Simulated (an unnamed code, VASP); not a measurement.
# Zr2CO2 (twisted Zr2CO2 MXene bilayer, 21.79 deg) in two plane-wave programs

One calculation is typed for both programs; each brings its own data sets. How far apart do they land? The structure shown is the start of the unnamed-code relaxation below; VASP solves that cell, so the two are compared at the walk's first step.

Calculated with the unnamed code; plane waves, with VASP 6.6.1 beside it; LDA.

## (1) The structure

The cell holds 70 atoms: 14 C, 28 Zr and 28 O. Its edges and angles: a = 8.757 Å, b = 8.757 Å, c = 28.110 Å, α = 90.0°, β = 90.0°, γ = 120.0°. It derives from Zr2CO2 (Zr2CO2 MXene). As first built, before any earlier steps moved the atoms or strained the cell (in the runner's words): Zr2CO2 MXene (a = 3.31 A) under Zr2CO2 MXene (a = 3.31 A), bilayer, commensurate cell of 7 unit cells a layer, twist 21.79 deg; facing atoms 2.91 A apart;; flat layers, displaced by a Gaussian of 0.01 A. Vacuum lies along c.

## (2) the unnamed code: relaxation, LDA

The unnamed code runs on its default PAW (the set named soft_2) files.

The two programs are compared at the cell with which this relaxation starts, whose forces are those of its first step.

Contents of input.yaml:

```yaml
crystal:
  lattice:
    - [8.7574, 0.0, 0.0]
    - [-4.3787, 7.58413, 0.0]
    - [0.0, 0.0, 28.11]
  atoms:
    - { symbol: C, position: [0.00058, 0.99973, 0.36604] }
    - { symbol: Zr, position: [0.18937, 0.2383, 0.41504] }
    - { symbol: Zr, position: [0.24002, 0.04592, 0.31734] }
    - { symbol: O, position: [0.23888, 0.04798, 0.44757] }
    - { symbol: O, position: [0.19183, 0.23971, 0.28417] }
    - { symbol: C, position: [0.14125, 0.42821, 0.3662] }
    - { symbol: Zr, position: [0.33347, 0.66717, 0.41481] }
    - { symbol: Zr, position: [0.38013, 0.47502, 0.31751] }
    - { symbol: O, position: [0.38352, 0.47668, 0.44787] }
    - { symbol: O, position: [0.33265, 0.66578, 0.28461] }
    - { symbol: C, position: [0.2827, 0.85573, 0.36726] }
    - { symbol: Zr, position: [0.47498, 0.0957, 0.41589] }
    - { symbol: Zr, position: [0.52275, 0.90351, 0.31786] }
    - { symbol: O, position: [0.52374, 0.90501, 0.44757] }
    - { symbol: O, position: [0.47485, 0.09439, 0.28392] }
    - { symbol: C, position: [0.42608, 0.28384, 0.3661] }
    - { symbol: Zr, position: [0.61928, 0.52378, 0.41513] }
    - { symbol: Zr, position: [0.66602, 0.33226, 0.31759] }
    - { symbol: O, position: [0.66417, 0.33164, 0.4487] }
    - { symbol: O, position: [0.61988, 0.52517, 0.28414] }
    - { symbol: C, position: [0.57386, 0.71632, 0.36661] }
    - { symbol: Zr, position: [0.76171, 0.95426, 0.41508] }
    - { symbol: Zr, position: [0.81001, 0.76272, 0.31746] }
    - { symbol: O, position: [0.80917, 0.76093, 0.44826] }
    - { symbol: O, position: [0.76061, 0.95125, 0.28527] }
    - { symbol: C, position: [0.7135, 0.14236, 0.36677] }
    - { symbol: Zr, position: [0.90399, 0.38004, 0.41483] }
    - { symbol: Zr, position: [0.95388, 0.18841, 0.31839] }
    - { symbol: O, position: [0.95306, 0.18976, 0.44785] }
    - { symbol: O, position: [0.90454, 0.37958, 0.28467] }
    - { symbol: C, position: [0.85797, 0.57198, 0.36627] }
    - { symbol: Zr, position: [0.04831, 0.8106, 0.41578] }
    - { symbol: Zr, position: [0.09074, 0.61765, 0.31712] }
    - { symbol: O, position: [0.09412, 0.61666, 0.44762] }
    - { symbol: O, position: [0.04581, 0.81047, 0.28486] }
    - { symbol: C, position: [0.14237, 0.71288, 0.63326] }
    - { symbol: Zr, position: [0.38049, 0.90301, 0.68186] }
    - { symbol: Zr, position: [0.33408, 0.66722, 0.58495] }
    - { symbol: O, position: [0.33558, 0.6666, 0.71506] }
    - { symbol: O, position: [0.38229, 0.90455, 0.5516] }
    - { symbol: C, position: [0.00153, 0.00033, 0.63365] }
    - { symbol: Zr, position: [0.237, 0.18874, 0.68317] }
    - { symbol: Zr, position: [0.18853, 0.94974, 0.5851] }
    - { symbol: O, position: [0.18847, 0.95221, 0.71564] }
    - { symbol: O, position: [0.23717, 0.18952, 0.55208] }
    - { symbol: C, position: [0.28532, 0.42954, 0.63399] }
    - { symbol: Zr, position: [0.52533, 0.61737, 0.68224] }
    - { symbol: Zr, position: [0.47508, 0.38279, 0.58508] }
    - { symbol: O, position: [0.47613, 0.3804, 0.71468] }
    - { symbol: O, position: [0.52587, 0.62055, 0.55251] }
    - { symbol: C, position: [0.57095, 0.85671, 0.63341] }
    - { symbol: Zr, position: [0.81064, 0.04585, 0.68228] }
    - { symbol: Zr, position: [0.76087, 0.81011, 0.58477] }
    - { symbol: O, position: [0.76405, 0.81116, 0.71534] }
    - { symbol: O, position: [0.80803, 0.04682, 0.55165] }
    - { symbol: C, position: [0.4284, 0.14158, 0.63391] }
    - { symbol: Zr, position: [0.66516, 0.3311, 0.68208] }
    - { symbol: Zr, position: [0.61763, 0.09538, 0.58501] }
    - { symbol: O, position: [0.61966, 0.09555, 0.71564] }
    - { symbol: O, position: [0.66633, 0.33217, 0.5516] }
    - { symbol: C, position: [0.71319, 0.57109, 0.63364] }
    - { symbol: Zr, position: [0.95347, 0.76522, 0.68244] }
    - { symbol: Zr, position: [0.90606, 0.52466, 0.58539] }
    - { symbol: O, position: [0.90666, 0.52544, 0.71486] }
    - { symbol: O, position: [0.94957, 0.76139, 0.55166] }
    - { symbol: C, position: [0.85583, 0.28417, 0.63329] }
    - { symbol: Zr, position: [0.09546, 0.47593, 0.68215] }
    - { symbol: Zr, position: [0.04608, 0.23714, 0.58468] }
    - { symbol: O, position: [0.04655, 0.23803, 0.71523] }
    - { symbol: O, position: [0.09544, 0.4756, 0.55133] }
kpoints:
  mp_grid: { grid: [3, 3, 1] }
hamiltonian:
  xc: lda
scf:
  occupations: { method: fixed }
output:
  forces: true
relax:
  f_tol: 0.05
  max_steps: 120
```

Command:

```console
$ dft run input.yaml --threads 8 --pin off --max-ram 15872MiB --backend cpu --events-out ev --progress --plain --runs-dir out
```

Numbers of over 12 decimals in the logs are rounded to 6 here.

Output:

```text
Engine: dft, aarch64-unknown-linux-gnu
Pseudopotentials: kind: paw
Pseudopotential: C, paw, valence charge 4, recommended cutoff 420 eV (normal), C.paw
Pseudopotential: Zr, paw, valence charge 12, recommended cutoff 420 eV (normal), Zr.paw
Pseudopotential: O, paw, valence charge 6, recommended cutoff 420 eV (normal), O.paw
Functional definition: SPW92
  exchange = slater_x
  correlation = pw_c
Crystal: 70 atoms, lattice volume = 1866.989 Å³
Basis set: ecut = 420 eV, 36555 PW (Γ)
Bands: 350, of which v1, the nominal top of the filled ones, is band 280 counted from 1 (279 counted from 0)
Symmetry: 1 space group operations
Space group: P1 (ITA 1), of the structure as read, at distance tolerance 1.2e-4 Å
k-points: 5 of 9 (time reversal used)
Non-local potential: C, projectors of the file, l = 0: 2, l = 1: 2, l = 2: 1
Non-local potential: Zr, projectors of the file, l = 0: 3, l = 1: 2, l = 2: 2, l = 3: 2
Non-local potential: O, projectors of the file, l = 0: 2, l = 1: 2, l = 2: 1
PAW form: soft (Blöchl's): semilocal exchange-correlation on the pseudo side does not see the compensation charge
PAW frozen core: C, regenerated for the run's functional, and the local potential with it (the file was generated under x = pbe(κ = 0.804, μ = 0.219515), c = pbe(β = 0.066725))
PAW frozen core: Zr, regenerated for the run's functional, and the local potential with it (the file was generated under x = pbe(κ = 0.804, μ = 0.219515), c = pbe(β = 0.066725))
PAW frozen core: O, regenerated for the run's functional, and the local potential with it (the file was generated under x = pbe(κ = 0.804, μ = 0.219515), c = pbe(β = 0.066725))
PAW one-centre angular grid: C, 110 points (default); XC on 64 Gauss nodes
PAW one-centre angular grid: Zr, 590 points (default); XC on 64 Gauss nodes
PAW one-centre angular grid: O, 110 points (default); XC on 64 Gauss nodes
Initial density: superposition of atomic densities (neutral atoms: chi_scale 0, normalization atom), corrected by the library's trained network
Initial wavefunctions: pseudopotential atomic-orbital guess
Functional: x = slater, c = lda
SCF iter   1: F=—  HF=-133205.402394 eV  |F-HF|=—  |Δ(HF+E_count)|=         —  Δρ=1.07e-2  dr2=2.21e0  ethr=1.77e-3  ⟨swp⟩=5.0  Hψ=6432  notcnv=0  defer=318
preconditioner: auto → Resta (q_TF=auto, 2.232 Å⁻¹)  ε∞=3.9  [insulator: Δε(μ)=1.045 eV  Ē_g=9.263 eV  n_scr=336 (ndim 8)  ℏωp=15.8 eV  f_vac=0.491  ε∞_Penn≈3.9  vacuum switching on, ρ_ref=6.2e-3 e/Å³]
SCF iter   2: F=—  HF=-133205.108398 eV  |F-HF|=—  |Δ(HF+E_count)|=   2.94e-1  Δρ=6.26e-3  dr2=6.64e-1  ethr=3.94e-4  ⟨swp⟩=2.0  Hψ=2740  notcnv=0  defer=320
SCF iter   3: F=—  HF=-133204.989357 eV  |F-HF|=—  |Δ(HF+E_count)|=   1.19e-1  Δρ=1.88e-3  dr2=3.80e-2  ethr=1.19e-4  ⟨swp⟩=2.0  Hψ=2298  notcnv=0  defer=331
SCF iter   4: F=—  HF=-133204.989035 eV  |F-HF|=—  |Δ(HF+E_count)|=   3.22e-4  Δρ=6.62e-4  dr2=1.49e-2  ethr=6.79e-6  ⟨swp⟩=3.2  Hψ=2771  notcnv=0  defer=340
SCF iter   5: F=—  HF=-133204.987122 eV  |F-HF|=—  |Δ(HF+E_count)|=   1.91e-3  Δρ=1.62e-4  dr2=7.10e-4  ethr=2.65e-6  ⟨swp⟩=2.2  Hψ=2179  notcnv=0  defer=340
SCF iter   6: F=—  HF=-133204.987138 eV  |F-HF|=—  |Δ(HF+E_count)|=   1.58e-5  Δρ=7.31e-5  dr2=1.33e-4  ethr=1.27e-7  ⟨swp⟩=2.2  Hψ=2187  notcnv=0  defer=340
SCF iter   7: F=-133204.987126 eV  HF=-133204.987149 eV  |F-HF|=2.28e-5  |Δ(HF+E_count)|=   1.14e-5  Δρ=3.56e-5  dr2=2.91e-5  ethr=1.12e-8  ⟨swp⟩=3.0  Hψ=6200  notcnv=0
SCF 1 converged in 7 iterations: F = -133204.987126 eV  dr2 = 2.91e-5
  greatest PAW one-centre occupation: 0.997 electrons in one spin orbital (limit 2), on the Zr atom at site 61 (counted from 0), in its partial waves of l = 0
relax step   1: F+E_penalty+E_count = -133204.98712628 eV  Δ(F+E_penalty+E_count) = +0.000e0 eV  max|allowed force component| = 1.049e0 eV/Å  Δτ_max = 0.0000 Å  (7 SCF iters, dr2 threshold 6.25e-5 eV, accepted)
Initial density: handed on by an earlier stage of this run
Initial wavefunctions: those handed on with the density
iter 1 solved again at ethr=4.70e-4 eV; its pass at ethr=3.10e-3 eV (dr2=2.63e0 eV) is discarded
SCF iter   1: F=—  HF=-133206.259734 eV  |F-HF|=—  |Δ(HF+E_count)|=         —  Δρ=9.40e-3  dr2=2.70e0  ethr=4.70e-4  ⟨swp⟩=1.0  Hψ=5329  notcnv=0  defer=304
preconditioner: auto → Resta (q_TF=auto, 2.232 Å⁻¹)  ε∞=3.7  [insulator: Δε(μ)=1.145 eV  Ē_g=9.514 eV  n_scr=336 (ndim 8)  ℏωp=15.8 eV  f_vac=0.494  ε∞_Penn≈3.7  vacuum switching on, ρ_ref=6.6e-3 e/Å³]
SCF iter   2: F=—  HF=-133205.629138 eV  |F-HF|=—  |Δ(HF+E_count)|=   6.31e-1  Δρ=4.42e-3  dr2=6.57e-1  ethr=4.70e-4  ⟨swp⟩=2.0  Hψ=2117  notcnv=0  defer=320
SCF iter   3: F=—  HF=-133205.505804 eV  |F-HF|=—  |Δ(HF+E_count)|=   1.23e-1  Δρ=3.01e-3  dr2=3.76e-1  ethr=1.17e-4  ⟨swp⟩=3.0  Hψ=2314  notcnv=0  defer=339
[...]
atom  17  Zr     0.00553767    -0.00399379     0.00519435
  atom  18  Zr    -0.00065925    -0.00398904     0.00004369
  atom  19  O     -0.00128964     0.00805436    -0.01144554
  atom  20  O      0.00197887     0.01595918     0.00275411
  atom  21  C     -0.00094649     0.00562973    -0.00070919
  atom  22  Zr    -0.00193740     0.00451440     0.01352368
  atom  23  Zr    -0.00813012    -0.01303343     0.01376977
  atom  24  O      0.00844988     0.00498311     0.00150752
  atom  25  O      0.00226109    -0.00602847    -0.00485968
  atom  26  C      0.01475103    -0.01013177    -0.01478283
  atom  27  Zr    -0.00514723    -0.00179913     0.00251776
  atom  28  Zr    -0.00533658     0.01825640     0.00939171
  atom  29  O      0.00634640    -0.00684986     0.00196950
  atom  30  O      0.01289661    -0.00976372     0.00445507
  atom  31  C     -0.00133699     0.01809682    -0.01265331
  atom  32  Zr    -0.00099727    -0.00362619     0.00640217
  atom  33  Zr     0.00230149     0.00047678     0.01265816
  atom  34  O      0.00783719     0.00035897    -0.00132799
  atom  35  O     -0.00380122     0.00296666    -0.00322278
  atom  36  C      0.00525020     0.00629884    -0.00543052
  atom  37  Zr    -0.00431152    -0.00340584    -0.00900697
  atom  38  Zr    -0.00149355    -0.00518622    -0.00111737
  atom  39  O      0.00479057    -0.00020669    -0.00389617
  atom  40  O      0.01012966    -0.00646502     0.00140070
[...]
atom  63  Zr    -0.00118525    -0.00082124    -0.00837248
  atom  64  O     -0.00454820     0.00740526    -0.00325839
  atom  65  O     -0.00860012     0.00744891    -0.00305999
  atom  66  C      0.00515837    -0.01213459     0.01179735
  atom  67  Zr     0.00102938     0.00118993    -0.01100811
  atom  68  Zr    -0.00155779     0.00219329    -0.01280684
  atom  69  O     -0.00348674    -0.00511134     0.00299180
  atom  70  O      0.00654875     0.01394718     0.00103874
  max |Σ_I F_I| component: 5.33e-4 eV/Å
--- Relaxed structure (4 steps of the walk, 4 accepted, 0 SCFs on fresh bases) ---
  F+E_penalty+E_count = -133205.74172163 eV   max|allowed force component| = 2.103e-2 eV/Å
  atoms:
    - { symbol: C, position: [-0.00080819, 0.999663, 0.371395] }
    - { symbol: Zr, position: [0.190089, 0.237543, 0.420343] }
    - { symbol: Zr, position: [0.237128, 0.047250, 0.322463] }
    - { symbol: O, position: [0.237454, 0.045854, 0.451248] }
    - { symbol: O, position: [0.189647, 0.237657, 0.291349] }
    - { symbol: C, position: [0.142173, 0.428416, 0.371125] }
    - { symbol: Zr, position: [0.332549, 0.666354, 0.419776] }
    - { symbol: Zr, position: [0.379994, 0.475762, 0.322260] }
    - { symbol: O, position: [0.379749, 0.475462, 0.451017] }
    - { symbol: O, position: [0.332479, 0.666312, 0.291207] }
    - { symbol: C, position: [0.284937, 0.856679, 0.371140] }
    - { symbol: Zr, position: [0.475422, 0.094526, 0.419824] }
    - { symbol: Zr, position: [0.523022, 0.904401, 0.322239] }
    - { symbol: O, position: [0.523529, 0.904501, 0.451009] }
    - { symbol: O, position: [0.475412, 0.095047, 0.291310] }
    - { symbol: C, position: [0.427501, 0.285076, 0.371204] }
    - { symbol: Zr, position: [0.617838, 0.523491, 0.419831] }
    - { symbol: Zr, position: [0.665870, 0.333027, 0.322212] }
    - { symbol: O, position: [0.665817, 0.332921, 0.450386] }
    - { symbol: O, position: [0.618198, 0.523303, 0.291305] }
    - { symbol: C, position: [0.570450, 0.713932, 0.371122] }
    - { symbol: Zr, position: [0.761309, 0.952638, 0.420304] }
    - { symbol: Zr, position: [0.808816, 0.761712, 0.322416] }
    - { symbol: O, position: [0.807199, 0.761483, 0.451253] }
    - { symbol: O, position: [0.761219, 0.952150, 0.291339] }
    - { symbol: C, position: [0.713736, 0.142554, 0.371186] }
    - { symbol: Zr, position: [0.904368, 0.380999, 0.419845] }
    - { symbol: Zr, position: [0.951583, 0.190029, 0.322431] }
    - { symbol: O, position: [0.952945, 0.191625, 0.451237] }
    - { symbol: O, position: [0.903782, 0.380647, 0.291301] }
    - { symbol: C, position: [0.856312, 0.571318, 0.371202] }
    - { symbol: Zr, position: [0.046199, 0.808784, 0.420360] }
    - { symbol: Zr, position: [0.094426, 0.618812, 0.322280] }
    - { symbol: O, position: [0.094420, 0.619092, 0.451030] }
    - { symbol: O, position: [0.046772, 0.809238, 0.291352] }
    - { symbol: C, position: [0.143300, 0.714010, 0.628803] }
    - { symbol: Zr, position: [0.381169, 0.904485, 0.677639] }
    - { symbol: Zr, position: [0.333664, 0.666429, 0.580103] }
    - { symbol: O, position: [0.333612, 0.666428, 0.708712] }
    - { symbol: O, position: [0.380816, 0.904526, 0.548901] }
    - { symbol: C, position: [0.000376238, -0.000241372, 0.628539] }
    - { symbol: Zr, position: [0.238257, 0.190107, 0.677457] }
    - { symbol: Zr, position: [0.191122, 0.952691, 0.579599] }
    - { symbol: O, position: [0.190811, 0.952261, 0.708585] }
    - { symbol: O, position: [0.238494, 0.191737, 0.548679] }
    - { symbol: C, position: [0.286030, 0.428440, 0.628793] }
    - { symbol: Zr, position: [0.524129, 0.618885, 0.677640] }
    - { symbol: Zr, position: [0.476503, 0.381056, 0.580076] }
    - { symbol: O, position: [0.476560, 0.380668, 0.708618] }
    - { symbol: O, position: [0.524608, 0.619166, 0.548892] }
    - { symbol: C, position: [0.571569, 0.856726, 0.628793] }
    - { symbol: Zr, position: [0.809918, 0.047295, 0.677494] }
    - { symbol: Zr, position: [0.762459, 0.808821, 0.579594] }
    - { symbol: O, position: [0.762324, 0.809313, 0.708580] }
    - { symbol: O, position: [0.808411, 0.045983, 0.548693] }
    - { symbol: C, position: [0.428589, 0.142619, 0.628729] }
    - { symbol: Zr, position: [0.666947, 0.333096, 0.677741] }
    - { symbol: Zr, position: [0.618997, 0.094595, 0.580079] }
    - { symbol: O, position: [0.619323, 0.095076, 0.708616] }
    - { symbol: O, position: [0.667075, 0.333065, 0.549543] }
    - { symbol: C, position: [0.714891, 0.571401, 0.628732] }
    - { symbol: Zr, position: [0.952740, 0.761787, 0.677533] }
    - { symbol: Zr, position: [0.905496, 0.523537, 0.580125] }
    - { symbol: O, position: [0.904981, 0.523458, 0.708636] }
    - { symbol: O, position: [0.954107, 0.761510, 0.548679] }
    - { symbol: C, position: [0.857537, 0.285242, 0.628741] }
    - { symbol: Zr, position: [0.095597, 0.475844, 0.677656] }
    - { symbol: Zr, position: [0.047316, 0.237609, 0.579611] }
    - { symbol: O, position: [0.047930, 0.237743, 0.708575] }
    - { symbol: O, position: [0.095507, 0.475446, 0.548906] }
```

Run time: 4.7 min. Hardware: 8 threads of Arm Neoverse V1, shared host; peak memory 9.7 GiB.

[end of part 1 of 2]

[Lines on the potential files, build, host, timing and source positions are cut from VASP's logs without a mark.]

[Logs are printed without paths, hosts, clocks, repeated set-up lines and the standing remarks that a program may print on its own settings, such as how far it seeks lower states.]

[Hosts, paths, dates, database ids (printed as entryN), source tags and the programs' standing remarks are cut or masked in the printed files.]

[VASP runs that did not converge can be left out without a line of their own.]
